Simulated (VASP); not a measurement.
# HPt4Se8S in VASP: single point with PBE

Aim: the single point of HPt4Se8S with PBE.

Program: VASP 6.6.1. These are calculated values, not measurements. Logs are shortened: lines on timing, memory, paths and dates and some standing lists are left out, and cuts for length are marked.

### 1 Starting point

The cell holds a slab with vacuum, 14 atoms: a = 7.500 Å, b = 7.500 Å, c = 14.900 Å, α = 90.00°, β = 90.00°, γ = 120.00°.

The cell was built by a generator and needn't be a form met in nature.

### 2 Single point, PBE, collinear spin, typed start

INCAR reads:

```
SYSTEM = HPt4Se8S
ALGO = Normal ; EDIFF = 1E-6
ENCUT = 520 ; GGA = PE
ISIF = 2 ; ISMEAR = 0
ISPIN = 2 ; LASPH = .TRUE.
LCHARG = .FALSE. ; LMAXMIX = 4
LORBIT = 11 ; LREAL = .FALSE.
LWAVE = .FALSE. ; MAGMOM = 0 0 0 0 0 0 0 0 0 0 0 0 1 0
NBANDS = 64 ; NELM = 150
PREC = Accurate ; SIGMA = 0.02
```

KPOINTS reads:

```
k-points
0
G
  2 2 1
  0 0 0
```

POSCAR reads:

```
HPt4Se8S
1.0
    7.5000000000      0.0000000000      0.0000000000
   -3.7500000000      6.4951910000      0.0000000000
    0.0000000000      0.0000000000     14.9000000000
Pt Se S H
4 8 1 1
Direct
    0.0157903757     -0.0053051120      0.1628680019
    0.0169825456      0.4917007917      0.1615666209
    0.5144231462     -0.0068816139      0.1638824107
    0.5042788975      0.4884846695      0.1599333946
    0.3478352407      0.1619242429      0.2504068142
    0.1671953013      0.3157257606      0.0700432907
    0.3466559252      0.6570059324      0.2503689786
    0.1837728318      0.8278085977      0.0748083084
    0.8484584815      0.1603836635      0.2509039954
    0.6797066280      0.3259076364      0.0748528665
    0.8558844563      0.6623341333      0.2491547266
    0.6796769582      0.8259416970      0.0751424937
    0.0024418348      0.7667686846      0.3953661484
   -0.0763011227      0.5674704163      0.4204334494
```

Potentials or basis: VASP PAW PBE potentials, release 64 (Pt, Se, S, H).

Command:

```bash
> cat potpaw_PBE.64/Pt/POTCAR potpaw_PBE.64/Se/POTCAR potpaw_PBE.64/S/POTCAR potpaw_PBE.64/H/POTCAR > POTCAR
> mpirun -np 1 vasp_std > vasp.out
```

OUTCAR:

```text
SYSTEM = HPt4Se8S
   EDIFF = 1E-6
   ENCUT = 520
   GGA = PE
   ISIF = 2
   ISMEAR = 0
   ISPIN = 2
   LASPH = .TRUE.
   LORBIT = 11
   LREAL = .FALSE.
   NELM = 150
   PREC = Accurate

 ion  position               nearest neighbor table
   1  0.016  0.995  0.163-   6 2.50  11 2.51   5 2.52   9 2.53   8 2.54  12 2.54
   2  0.017  0.492  0.162-   7 2.52  11 2.52   6 2.52   9 2.53   8 2.54  10 2.54
   3  0.514  0.993  0.164-   8 2.52   9 2.53   5 2.53  12 2.53   7 2.54  10 2.54
   4  0.504  0.488  0.160-   7 2.51   5 2.51  12 2.53  10 2.54   6 2.57  11 2.64
   5  0.348  0.162  0.250-   4 2.51   1 2.52   3 2.53
   6  0.167  0.316  0.070-   1 2.50   2 2.52   4 2.57
   7  0.347  0.657  0.250-   4 2.51   2 2.52   3 2.54
   8  0.184  0.828  0.075-   3 2.52   2 2.54   1 2.54
   9  0.848  0.160  0.251-   3 2.53   1 2.53   2 2.53
  10  0.680  0.326  0.075-   4 2.54   3 2.54   2 2.54
  11  0.856  0.662  0.249-  13 2.39   1 2.51   2 2.52   4 2.64
  12  0.680  0.826  0.075-   4 2.53   3 2.53   1 2.54
  13  0.002  0.767  0.395-  14 1.36  11 2.39
  14  0.924  0.567  0.420-  13 1.36

  LATTYP: Found a hexagonal cell.
 ALAT       =     7.5000000000
 C/A-ratio  =     1.9866666667

  Lattice vectors:

 A1 = (   7.5000000000,   0.0000000000,   0.0000000000)
 A2 = (  -3.7500000000,   6.4951910000,   0.0000000000)
 A3 = (   0.0000000000,   0.0000000000,  14.9000000000)

Analysis of symmetry for initial positions (statically):
=====================================================================
 Subroutine PRICEL returns:
 Original cell was already a primitive cell.

 Routine SETGRP: Setting up the symmetry group for a
 hexagonal supercell.

 Subroutine GETGRP returns: Found  1 space group operations
 (whereof  1 operations were pure point group operations)
 out of a pool of 24 trial point group operations.

The static configuration has the point symmetry C_1 .

Analysis of symmetry for dynamics (positions and initial velocities):
=====================================================================
 Subroutine PRICEL returns:
 Original cell was already a primitive cell.

 Routine SETGRP: Setting up the symmetry group for a
 hexagonal supercell.

 Subroutine GETGRP returns: Found  1 space group operations
 (whereof  1 operations were pure point group operations)
 out of a pool of 24 trial point group operations.

The dynamic configuration has the point symmetry C_1 .

Analysis of structural, dynamic, and magnetic symmetry:
=====================================================================
 Subroutine PRICEL returns:
 Original cell was already a primitive cell.

 Routine SETGRP: Setting up the symmetry group for a
 hexagonal supercell.

 Subroutine GETGRP returns: Found  1 space group operations
 (whereof  1 operations were pure point group operations)
 out of a pool of 24 trial point group operations.

The overall configuration has the point symmetry C_1 .

 Subroutine INISYM returns: Found  1 space group operations
 (whereof  1 operations are pure point group operations),
 and found     1 'primitive' translations

----------------------------------------------------------------------------------------

                                     Primitive cell

  volume of cell :     725.8376

  direct lattice vectors                    reciprocal lattice vectors
     7.500000000  0.000000000  0.000000000     0.133333333  0.076980030  0.000000000
    -3.750000000  6.495191000  0.000000000     0.000000000  0.153960061  0.000000000
     0.000000000  0.000000000 14.900000000     0.000000000  0.000000000  0.067114094

  length of vectors
     7.500000000  7.500000408 14.900000000     0.153960069  0.153960061  0.067114094

  position of ions in fractional coordinates (direct lattice)
     0.015790376  0.994694888  0.162868002
     0.016982546  0.491700792  0.161566621
     0.514423146  0.993118386  0.163882411
[... 72 lines left out ...]
   ICHARG =      2    charge: 1-file 2-atom 10-const
   ISPIN  =      2    spin polarized calculation?
   LNONCOLLINEAR =      F non collinear calculations
   LSORBIT =      F    spin-orbit coupling
   LASPH  =      T    aspherical Exc in radial PAW
   ENCUT  =  520.0 eV  38.22 Ry    6.18 a.u.  13.95 13.95 27.70*2*pi/ulx,y,z
   NELM   =    150;   NELMIN=  2; NELMDL= -5     # of ELM steps
   EDIFF  = 0.1E-05   stopping-criterion for ELM
   LREAL  =      F    real-space projection
[... 7 lines left out ...]
   TEBEG  =    0.0;   TEEND  =   0.0 temperature during run
   PSTRESS=    0.0 pullay stress
   NELECT =      95.0000    total number of electrons
   NUPDOWN=      -1.0000    fix difference up-down
   EMIN   =  10.00;   EMAX   =-10.00  energy-range for DOS
   EFERMI =   0.00;   METHOD = LEGACY
   ISMEAR =     0;   SIGMA  =   0.02  broadening in eV -4-tet -1-fermi 0-gaus
   EFERMI_NEDOS =   21; number of points for ismear=-14 and -15
   IALGO  =     38    algorithm
   IMIX   =      4    mixing-type and parameters
     AMIX     =   0.40;   BMIX     =  1.00
     AMIX_MAG =   1.60;   BMIX_MAG =  1.00
  volume/ion in A,a.u.               =      51.85       349.87
  Fermi-wavevector in a.u.,A,eV,Ry     =   0.831195  1.570731  9.400061  0.690885
  Thomas-Fermi vector in A             =   1.944041
   LORBIT       =     11    0 simple, 1 ext, 2 COOP (PROOUT), +10 PAW based schemes
   GGA     = PE    functional components
   LHFCALC =     F    Hartree Fock is set to
   AEXX    =    0.0000 exact exchange contribution
   IVDW    =     0    specifies the selected vdW correction
   LEPSILON=     F    determine dielectric tensor
   LRPA    =     F    only Hartree local field effects (RPA)
 spin polarized calculation
 Gauss-broadening in eV      SIGMA  =   0.02
  energy-cutoff  :      520.00
  volume of cell :      725.84
 maximum number of plane-waves:     19574
 NGX is ok and might be reduce to    56
   NGX = 27   NGY = 27   NGZ = 55

 number of electron      94.9999998 magnetization       0.9950536

 Free energy of the ion-electron system (eV)
  ---------------------------------------------------
  ext. energy  EPLUGINS =         0.00000000
  ---------------------------------------------------
  free energy    TOTEN  =       -63.83225043 eV

  energy without entropy =      -63.83206537  energy(sigma->0) =      -63.83215790

 E-fermi :  -0.9319     XC(G=0):  -4.8359

 val. band max:       -0.9649134743   @ k =   0.0000   0.0000   0.0000
 cond. band min:      -0.8988934348   @ k =   0.5000   0.0000   0.0000
 fundamental gap:      0.0660200395
 Fermi energy:        -0.9319034546

 spin component 1

 k-point     1 :       0.0000    0.0000    0.0000
  band No.  band energies     occupation
      1     -15.9313      1.00000
      2     -15.1500      1.00000
      3     -14.2298      1.00000
      4     -14.1568      1.00000
      5     -14.1077      1.00000
      6     -13.9930      1.00000
[... 237 lines left out ...]
     58       3.8037      0.00000
     59       3.8762      0.00000
 Fermi energy:        -0.9319034546

 spin component 2

 k-point     1 :       0.0000    0.0000    0.0000
  band No.  band energies     occupation
      1     -15.8590      1.00000
      2     -15.0712      1.00000
      3     -14.1457      1.00000
      4     -14.0831      1.00000
      5     -14.0568      1.00000
      6     -13.9796      1.00000
[... 237 lines left out ...]
     58       3.8461      0.00000
     59       3.9143      0.00000
 [bands above 59 left out]

------------------------ aborting loop because EDIFF is reached ----------------------------------------

  FORCE on cell =-STRESS in cart. coord.  units (eV):
  Direction    XX          YY          ZZ          XY          YZ          ZX
  --------------------------------------------------------------------------------------
  -------------------------------------------------------------------------------------
  Total        2.2122931      1.0092352     -0.1649741      0.5019001      0.0007470     -0.0644962
  in kB        4.8833043      2.2277349     -0.3641556      1.1078690      0.0016489     -0.1423657
  external PRESSURE =       2.2489612 kB  Pullay stress =       0.0000000 kB

 VOLUME and BASIS-vectors are now :
 -----------------------------------------------------------------------------
  energy-cutoff  :      520.00
  volume of cell :      725.84
      direct lattice vectors                 reciprocal lattice vectors
     7.500000000  0.000000000  0.000000000     0.133333333  0.076980030  0.000000000
    -3.750000000  6.495191000  0.000000000     0.000000000  0.153960061  0.000000000
     0.000000000  0.000000000 14.900000000     0.000000000  0.000000000  0.067114094

 POSITION                                       TOTAL-FORCE (eV/Angst)
 -----------------------------------------------------------------------------------
     -3.61168      6.46073      2.42673         0.000122     -0.011429     -0.003064
     -1.71651      3.19369      2.40734         0.000707      0.000989      0.002019
      0.13398      6.45049      2.44185        -0.001058      0.003636     -0.002278
      1.95027      3.17280      2.38301         0.001476      0.001097     -0.001036
      2.00155      1.05173      3.73106        -0.003489      0.001264      0.000174
      0.06999      2.05070      1.04365         0.009449     -0.002031      0.004609
      0.13615      4.26738      3.73050        -0.005189      0.007421     -0.000283
     -1.72599      5.37677      1.11464         0.001264      0.000797     -0.001916
      5.76200      1.04172      3.73847        -0.000131     -0.005821     -0.002055
      3.87565      2.11683      1.11531         0.001728     -0.001319      0.001607
      3.93538      4.30199      3.71241         0.007877      0.015802      0.031969
      2.00030      5.36465      1.11962        -0.000132      0.003591      0.002871
     -2.85707      4.98031      5.89096        -0.003687     -0.087901     -0.015125
      4.79973      3.68583      6.26446        -0.008936      0.073904     -0.017491
 -----------------------------------------------------------------------------------
    total drift:                               -0.000260     -0.000060     -0.000317

  FREE ENERGIE OF THE ION-ELECTRON SYSTEM (eV)
  ---------------------------------------------------
  free  energy   TOTEN  =       -63.8322504288 eV

  energy  without entropy=      -63.8320653698  energy(sigma->0) =      -63.83215790

 total charge

# of ion       s       p       d       tot
------------------------------------------
    1        0.671   0.691   7.985   9.347
    2        0.670   0.682   7.994   9.346
    3        0.668   0.684   7.976   9.328
    4        0.663   0.635   8.022   9.320
    5        1.476   2.245   0.058   3.778
    6        1.480   2.222   0.057   3.759
    7        1.478   2.241   0.058   3.776
    8        1.477   2.240   0.054   3.771
    9        1.475   2.245   0.055   3.775
   10        1.477   2.242   0.054   3.772
   11        1.504   2.165   0.083   3.752
   12        1.477   2.242   0.054   3.773
   13        1.361   2.320   0.000   3.681
   14        0.554   0.036   0.000   0.591
--------------------------------------------------
tot         16.431  22.889  32.449  71.769

 magnetization (x)

# of ion       s       p       d       tot
------------------------------------------
    1       -0.001   0.001   0.033   0.033
    2       -0.001   0.003   0.061   0.064
    3       -0.000  -0.000   0.008   0.008
    4        0.006   0.017   0.156   0.180
    5        0.000   0.018   0.000   0.019
    6        0.006   0.160   0.001   0.167
    7        0.001   0.021   0.000   0.022
    8        0.001   0.002   0.000   0.004
    9        0.000   0.004   0.000   0.004
   10        0.002   0.009   0.001   0.012
   11        0.036  -0.002   0.004   0.038
   12        0.002   0.007   0.001   0.009
   13        0.006   0.138   0.000   0.144
   14       -0.002   0.001   0.000  -0.001
--------------------------------------------------
tot          0.056   0.381   0.266   0.703
```

Run time: 11 min. Hardware: 1 thread of Intel Xeon Platinum 8488C (Sapphire Rapids), shared host; peak memory 1.2 GiB.

Results:

| Quantity | Value |
| --- | --- |
| Free energy | -63.8323 eV |
| Largest force | 0.089 eV/Å |
| Band gap on the k mesh | 0.07 eV, indirect (least direct gap 0.25 eV) |
| Net moment | 1.00 μB per cell |
| Site moments | Pt +0.03, +0.06, +0.01, +0.18; Se +0.02, +0.17, +0.00, +0.01, +0.04; S +0.14; H -0.00 μB |
| Valence electrons inside the program's atomic spheres | Pt 9.35, 9.33, 9.32; Se 3.78, 3.76, 3.77, 3.75; S 3.68; H 0.59 |

Forces in eV/Å, atoms in the order of the input:
```
Pt   0.000 -0.011 -0.003
Pt   0.001  0.001  0.002
Pt  -0.001  0.004 -0.002
Pt   0.001  0.001 -0.001
Se  -0.003  0.001  0.000
Se   0.009 -0.002  0.005
Se  -0.005  0.007  0.000
Se   0.001  0.001 -0.002
Se   0.000 -0.006 -0.002
Se   0.002 -0.001  0.002
Se   0.008  0.016  0.032
Se   0.000  0.004  0.003
S   -0.004 -0.088 -0.015
H   -0.009  0.074 -0.017
```

Levels at points of the mesh, in eV from the valence-band top:
Spin up:
```tsv
k point	band 44	band 45	band 46	band 47	band 48	band 49	band 50	band 51	band 52	band 53
(0.00, 0.00, 0.00)	-1.52	-1.32	-0.81	-0.75	0.00	1.57	1.67	1.77	1.86	1.99
(0.50, 0.00, 0.00)	-1.12	-1.06	-0.94	-0.78	-0.19	0.72	0.76	0.84	1.36	1.53
(0.00, 0.50, 0.00)	-1.11	-1.04	-0.98	-0.89	-0.09	0.67	0.75	0.83	1.18	1.44
(0.50, 0.50, 0.00)	-1.13	-1.04	-0.96	-0.87	-0.11	0.67	0.75	0.90	1.20	1.47
```
Spin down:
```
           k point  band 43  band 44  band 45  band 46  band 47  band 48  band 49  band 50  band 51  band 52
(0.00, 0.00, 0.00)    -1.89    -1.48    -1.24    -0.77    -0.71     0.30     1.62     1.71     1.83     1.94
(0.50, 0.00, 0.00)    -1.19    -1.09    -0.99    -0.91    -0.74     0.07     0.77     0.78     0.90     1.44
(0.00, 0.50, 0.00)    -1.13    -1.07    -0.99    -0.94    -0.87     0.16     0.72     0.80     0.88     1.26
(0.50, 0.50, 0.00)    -1.13    -1.09    -0.98    -0.93    -0.84     0.14     0.71     0.77     1.00     1.27
```

Caveat: the k mesh is coarse (spacing up to 0.48 Å⁻¹), so the values aren't converged; spin-orbit coupling is left out, which moves the levels of the heavy elements. PBE gaps usually lie below the measured ones, often by a third to a half.
